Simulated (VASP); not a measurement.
# ZnCoF6 (P1) in VASP: single point with r2SCAN+U

Aim: the single point of ZnCoF6 with r2SCAN+U.

All numbers are computed with VASP 6.6.1; they aren't measurements. Logs are shortened: lines on timing, memory, paths and dates and some standing lists are left out, and cuts for length are marked.

## (1) The cell of the first run

The typed cell holds 8 atoms: a = 4.920 Å, b = 4.991 Å, c = 5.226 Å, α = 117.19°, β = 117.60°, γ = 61.50°.

## (2) Single point, r2SCAN+U

Contents of POSCAR:

```
ZnCoF6
1.0
    2.4986660000      4.2382660000      0.0067960000
   -2.5693350000      4.2790670000      0.0318010000
    0.0004260000     -2.8184980000      4.4012550000
Co F Zn
1 6 1
Direct
    0.9839470000      0.9925180000      0.0139190000
    0.2102820000      0.6612860000      0.7482850000
    0.8548470000      0.2626580000      0.7483100000
    0.6731390000      0.8619480000      0.7407980000
    0.7893470000      0.3569840000      0.2574510000
    0.1767490000      0.7505520000      0.2533430000
    0.3663040000      0.1537360000      0.2527790000
    0.5085880000      0.5023630000      0.4952440000
```

Contents of INCAR.step1:

```
ALGO = Normal ; EDIFF = 1E-4
ENCUT = 520 ; GGA = PE
ISMEAR = -5 ; LASPH = T
LCHARG = F ; LDAU = T
LDAUJ = 0 0 0 ; LDAUL = 2 -1 -1
LDAUTYPE = 2 ; LDAUU = 6.44 0 0
LMAXMIX = 4 ; LREAL = F
LWAVE = T ; NBANDS = 42
NELM = 150 ; PREC = Accurate
SIGMA = 0.2385
```

Contents of INCAR.step2:

```
ALGO = Normal ; EDIFF = 1E-6
ENCUT = 520 ; ISIF = 2
ISMEAR = 1 ; ISTART = 1
LASPH = T ; LCHARG = F
LDAU = T ; LDAUJ = 0 0 0
LDAUL = 2 -1 -1 ; LDAUPRINT = 1
LDAUTYPE = 2 ; LDAUU = 6.44 0 0
LMAXMIX = 4 ; LMIXTAU = T
LORBIT = 11 ; LREAL = F
LWAVE = F ; METAGGA = R2SCAN
NBANDS = 42 ; NELM = 150
PREC = Accurate ; SIGMA = 0.2385
```

Contents of KPOINTS:

```
Automatic mesh
0
Gamma
  5 4 4
  0.5 0.5 0.5
```

Potentials or basis: VASP PAW PBE potentials, release 64 (Co, F, Zn).

Launch:

```bash
cat potpaw_PBE.64/Co/POTCAR potpaw_PBE.64/F/POTCAR potpaw_PBE.64/Zn/POTCAR > POTCAR
cp INCAR.step1 INCAR
mpirun -np 1 vasp_std > vasp.out
cp INCAR.step2 INCAR
mpirun -np 1 vasp_std > vasp.out
```

OUTCAR:

```text
EDIFF = 1E-6
   ENCUT = 520
   ISIF = 2
   ISMEAR = 1
   ISTART = 1
   LASPH = T
   LORBIT = 11
   LREAL = F
   METAGGA = R2SCAN
   NELM = 150
   PREC = Accurate

 ion  position               nearest neighbor table
   1  0.984  0.993  0.014-   4 1.70   6 1.76   5 1.79   2 1.87   7 2.02   3 2.06
   2  0.210  0.661  0.748-   1 1.87   8 2.06
   3  0.855  0.263  0.748-   8 1.87   1 2.06
   4  0.673  0.862  0.741-   1 1.70   8 1.96
   5  0.789  0.357  0.257-   1 1.79   8 1.95
   6  0.177  0.751  0.253-   1 1.76   8 1.84
   7  0.366  0.154  0.253-   8 1.86   1 2.02
   8  0.509  0.502  0.495-   6 1.84   7 1.86   3 1.87   5 1.95   4 1.96   2 2.06

  LATTYP: Found a triclinic cell.
 ALAT       =     4.9912832054
 B/A-ratio  =     1.0154156178
 C/A-ratio  =     1.0471001095
 COS(alpha) =     0.0002681593
 COS(beta)  =     0.4570087754
 COS(gamma) =     0.5216745365

  Lattice vectors:

 A1 = (   2.5693350000,  -4.2790670000,  -0.0318010000)
 A2 = (   5.0680010000,  -0.0408010000,  -0.0250050000)
 A3 = (   0.0004260000,  -2.8184980000,   4.4012550000)

Analysis of symmetry for initial positions (statically):
=====================================================================
 Subroutine PRICEL returns:
 Original cell was already a primitive cell.

 Routine SETGRP: Setting up the symmetry group for a
 triclinic supercell.

 Subroutine GETGRP returns: Found  1 space group operations
 (whereof  1 operations were pure point group operations)
 out of a pool of  2 trial point group operations.

The static configuration has the point symmetry C_1 .

Analysis of symmetry for dynamics (positions and initial velocities):
=====================================================================
 Subroutine PRICEL returns:
 Original cell was already a primitive cell.

 Routine SETGRP: Setting up the symmetry group for a
 triclinic supercell.

 Subroutine GETGRP returns: Found  1 space group operations
 (whereof  1 operations were pure point group operations)
 out of a pool of  2 trial point group operations.

The dynamic configuration has the point symmetry C_1 .

 Subroutine INISYM returns: Found  1 space group operations
 (whereof  1 operations are pure point group operations),
 and found     1 'primitive' translations

----------------------------------------------------------------------------------------

                                     Primitive cell

  volume of cell :      95.2588

  direct lattice vectors                    reciprocal lattice vectors
     2.498666000  4.238266000  0.006796000     0.198647153  0.118711427  0.076001799
    -2.569335000  4.279067000  0.031801000    -0.196022177  0.115446126  0.073948949
     0.000426000 -2.818498000  4.401255000     0.001109614 -0.001017452  0.226556253

  length of vectors
     4.919987465  4.991283205  5.226373191     0.243576205  0.239209007  0.226561255

  position of ions in fractional coordinates (direct lattice)
     0.983947000  0.992518000  0.013919000
     0.210282000  0.661286000  0.748285000
     0.854847000  0.262658000  0.748310000
     0.673139000  0.861948000  0.740798000
     0.789347000  0.356984000  0.257451000
     0.176749000  0.750552000  0.253343000
     0.366304000  0.153736000  0.252779000
     0.508588000  0.502363000  0.495244000

  ion indices of the primitive-cell ions
   primitive index   ion index
                 1           1
                 2           2
                 3           3
                 4           4
[... 79 lines left out ...]
   NSW    =      0    number of steps for IOM
   IBRION =     -1    ionic relax: 0-MD 1-quasi-New 2-CG
   NFREE  =      0    steps in history (QN), initial steepest desc. (CG)
   ISIF   =      2    stress and relaxation
   ISYM   =      2    0-nonsym 1-usesym 2-fastsym
   POTIM  = 0.5000    time-step for ionic-motion
   TEBEG  =    0.0;   TEEND  =   0.0 temperature during run
   PSTRESS=    0.0 pullay stress
   NELECT =      63.0000    total number of electrons
   NUPDOWN=      -1.0000    fix difference up-down
   EMIN   =  10.00;   EMAX   =-10.00  energy-range for DOS
   EFERMI =   0.00;   METHOD = LEGACY
   ISMEAR =     1;   SIGMA  =   0.24  broadening in eV -4-tet -1-fermi 0-gaus
   EFERMI_NEDOS =   21; number of points for ismear=-14 and -15
   IALGO  =     38    algorithm
   IMIX   =      4    mixing-type and parameters
     AMIX     =   0.40;   BMIX     =  1.00
     AMIX_MAG =   1.60;   BMIX_MAG =  1.00
  volume/ion in A,a.u.               =      11.91        80.35
  Fermi-wavevector in a.u.,A,eV,Ry     =   1.426330  2.695372 27.679916  2.034416
  Thomas-Fermi vector in A             =   2.546618
   LORBIT       =     11    0 simple, 1 ext, 2 COOP (PROOUT), +10 PAW based schemes
 LDA+U is selected, type is set to LDAUTYPE =  2
   angular momentum for each species LDAUL =     2   -1   -1
   U (eV)           for each species LDAUU =   6.4  0.0  0.0
   J (eV)           for each species LDAUJ =   0.0  0.0  0.0
   METAGGA = R2SCAN    functional components
   LHFCALC =     F    Hartree Fock is set to
   AEXX    =    0.0000 exact exchange contribution
   IVDW    =     0    specifies the selected vdW correction
   LEPSILON=     F    determine dielectric tensor
   LRPA    =     F    only Hartree local field effects (RPA)
 non-spin polarized calculation
 Methfessel and Paxton  Order N= 1 SIGMA  =   0.24
  energy-cutoff  :      520.00
  volume of cell :       95.26
 maximum number of plane-waves:      2583
 NGX is ok and might be reduce to    40
   NGX = 19   NGY = 19   NGZ = 19

atom =   1  type =  1  l = 2

 onsite density matrix

spin component  1

  0.7624 -0.2710 -0.0126  0.1968  0.0252
 -0.2710  0.5305 -0.0165  0.0148  0.1932
 -0.0126 -0.0165  1.0004  0.0108 -0.0041
  0.1968  0.0148  0.0108  0.4960  0.2422
  0.0252  0.1932 -0.0041  0.2422  0.7838

spin component  2

  0.7624 -0.2710 -0.0126  0.1968  0.0252
 -0.2710  0.5305 -0.0165  0.0148  0.1932
 -0.0126 -0.0165  1.0004  0.0108 -0.0041
  0.1968  0.0148  0.0108  0.4960  0.2422
  0.0252  0.1932 -0.0041  0.2422  0.7838

 occupancies and eigenvectors

  o =  0.2725  v = -0.5652 -0.6501 -0.0319  0.5056  0.0338  0.0000  0.0000  0.0000  0.0000  0.0000      0.0000  0.0000  0.0000  0.0000  0.0000  0.0000  0.0000  0.0000  0.0000  0.0000
  o =  0.2725  v =  0.0000  0.0000  0.0000  0.0000  0.0000 -0.5652 -0.6501 -0.0319  0.5056  0.0338      0.0000  0.0000  0.0000  0.0000  0.0000  0.0000  0.0000  0.0000  0.0000  0.0000
  o =  0.3164  v =  0.0230  0.4806 -0.0021  0.6805 -0.5526  0.0000  0.0000  0.0000  0.0000  0.0000      0.0000  0.0000  0.0000  0.0000  0.0000  0.0000  0.0000  0.0000  0.0000  0.0000
  o =  0.3164  v =  0.0000  0.0000  0.0000  0.0000  0.0000  0.0230  0.4806 -0.0021  0.6805 -0.5526      0.0000  0.0000  0.0000  0.0000  0.0000  0.0000  0.0000  0.0000  0.0000  0.0000
  o =  0.9859  v =  0.0000  0.0000  0.0000  0.0000  0.0000 -0.4064  0.5202  0.2913  0.1883  0.6663      0.0000  0.0000  0.0000  0.0000  0.0000  0.0000  0.0000  0.0000  0.0000  0.0000
  o =  0.9859  v = -0.4064  0.5202  0.2913  0.1883  0.6663  0.0000  0.0000  0.0000  0.0000  0.0000      0.0000  0.0000  0.0000  0.0000  0.0000  0.0000  0.0000  0.0000  0.0000  0.0000
  o =  0.9951  v = -0.7109  0.2507 -0.2669 -0.4637 -0.3816  0.0000  0.0000  0.0000  0.0000  0.0000      0.0000  0.0000  0.0000  0.0000  0.0000  0.0000  0.0000  0.0000  0.0000  0.0000
  o =  0.9951  v =  0.0000  0.0000  0.0000  0.0000  0.0000 -0.7109  0.2507 -0.2669 -0.4637 -0.3816      0.0000  0.0000  0.0000  0.0000  0.0000  0.0000  0.0000  0.0000  0.0000  0.0000
  o =  1.0031  v = -0.0973 -0.1137  0.9181 -0.1755 -0.3224  0.0000  0.0000  0.0000  0.0000  0.0000      0.0000  0.0000  0.0000  0.0000  0.0000  0.0000  0.0000  0.0000  0.0000  0.0000
  o =  1.0031  v =  0.0000  0.0000  0.0000  0.0000  0.0000 -0.0973 -0.1137  0.9181 -0.1755 -0.3224      0.0000  0.0000  0.0000  0.0000  0.0000  0.0000  0.0000  0.0000  0.0000  0.0000

 number of electron      62.9999989 magnetization

 Free energy of the ion-electron system (eV)
  ---------------------------------------------------
  ext. energy  EPLUGINS =         0.00000000
  ---------------------------------------------------
  free energy    TOTEN  =       -51.98273626 eV

  energy without entropy =      -51.94510113  energy(sigma->0) =      -51.97019122

 E-fermi :  -2.6959     XC(G=0): -10.3037

 val. band max:       -2.6977754227   @ k =  -0.1000   0.1250   0.3750
 cond. band min:      -2.6894996890   @ k =  -0.3000   0.3750   0.3750
 fundamental gap:      0.0082757338
 Fermi energy:        -2.6958828324

 k-point     1 :       0.1000    0.1250    0.1250
  band No.  band energies     occupation
      1     -25.4298      2.00000
      2     -24.9887      2.00000
      3     -24.6090      2.00000
      4     -24.1443      2.00000
      5     -24.0298      2.00000
      6     -23.8552      2.00000
[... 1069 lines left out ...]
     41      14.2839      0.00000
     42      15.0578      0.00000

 [... further k-points ...]

------------------------ aborting loop because EDIFF is reached ----------------------------------------

  FORCE on cell =-STRESS in cart. coord.  units (eV):
  Direction    XX          YY          ZZ          XY          YZ          ZX
  --------------------------------------------------------------------------------------
  -------------------------------------------------------------------------------------
  Total        2.2929301      2.1940014      1.8844200      0.6134074      1.3179989      1.3557618
  in kB       38.5652481     36.9013466     31.6944360     10.3170214     22.1676869     22.8028285
  external PRESSURE =      35.7203436 kB  Pullay stress =       0.0000000 kB

 VOLUME and BASIS-vectors are now :
 -----------------------------------------------------------------------------
  energy-cutoff  :      520.00
  volume of cell :       95.26
      direct lattice vectors                 reciprocal lattice vectors
     2.498666000  4.238266000  0.006796000     0.198647153  0.118711427  0.076001799
    -2.569335000  4.279067000  0.031801000    -0.196022177  0.115446126  0.073948949
     0.000426000 -2.818498000  4.401255000     0.001109614 -0.001017452  0.226556253

 POSITION                                       TOTAL-FORCE (eV/Angst)
 -----------------------------------------------------------------------------------
     -0.09155      8.37805      0.09951         0.859189      4.872630     -0.115209
     -1.17332      1.61188      3.31585         0.197132      0.392136      0.354023
      1.46144      2.63789      3.30767         0.797392     -0.603209      0.987297
     -0.53237      4.45334      3.29243        -1.304312     -2.002141     -0.995886
      1.05521      4.14740      1.14982        -0.135179     -0.243244     -0.150752
     -1.48667      3.24672      1.14010        -0.794899     -0.686610     -0.042610
      0.52038      1.49788      1.11992         0.210256     -1.397425     -1.181311
     -0.01974      2.90933      2.19913         0.170421     -0.332138      1.144446
 -----------------------------------------------------------------------------------
    total drift:                                0.007180     -0.011765     -0.016919

  FREE ENERGIE OF THE ION-ELECTRON SYSTEM (eV)
  ---------------------------------------------------
  free  energy   TOTEN  =       -51.9827362599 eV

  energy  without entropy=      -51.9451011266  energy(sigma->0) =      -51.97019122

 total charge

# of ion       s       p       d       tot
------------------------------------------
    1        0.404   0.649   7.110   8.164
    2        1.745   4.335   0.000   6.080
    3        1.745   4.326   0.000   6.071
    4        1.747   4.386   0.000   6.134
    5        1.746   4.369   0.000   6.115
    6        1.742   4.406   0.000   6.148
    7        1.744   4.343   0.000   6.087
    8        0.381   0.499   9.852  10.732
--------------------------------------------------
tot         11.254  27.314  16.963  55.531
```

Wall time 10 min (1 thread of Intel Xeon Platinum 8488C (Sapphire Rapids), shared host); peak memory 0.34 GiB.

Results:

| Item | Value |
| --- | --- |
| Free energy | -51.9827 eV |
| Pressure | 3.6 GPa |
| Largest force | 4.949 eV/Å |
| Band gap on the k mesh | zero (an odd number of electrons rules out a gap without spin polarisation) |
| Valence electrons inside the program's atomic spheres | Co 8.16; F 6.08, 6.07, 6.13, 6.12, 6.15, 6.09; Zn 10.73 |

Forces on the atoms (eV/Å):
```
Co   0.859  4.873 -0.115
F    0.197  0.392  0.354
F    0.797 -0.603  0.987
F   -1.304 -2.002 -0.996
F   -0.135 -0.243 -0.151
F   -0.795 -0.687 -0.043
F    0.210 -1.397 -1.181
Zn   0.170 -0.332  1.144
```

Levels at points of the mesh, in eV from the Fermi level:
| k point | band 30 | band 31 | band 32 | band 33 | band 34 | band 35 |
| --- | --- | --- | --- | --- | --- | --- |
| (0.10, 0.12, 0.12) | -0.32 | -0.13 | -0.04 | 4.19 | 4.45 | 8.77 |

Eigenvalues of the final occupation matrices:
```
    site  spin  trace               eigenvalues
site 1 d     1   3.57  0.27 0.32 0.99 1.00 1.00
site 1 d     2   3.57  0.27 0.32 0.99 1.00 1.00
```

Caveat: the k points lie up to 0.38 Å⁻¹ apart, too coarse for converged energies and pressures of a metal; the PAW data sets were made with another functional, which shifts forces and pressure a little; an odd number of electrons without spin polarisation forces a metal; a magnetic or distorted state may lie lower; the run has no spin polarisation; U without spin polarisation on a metal has little footing.
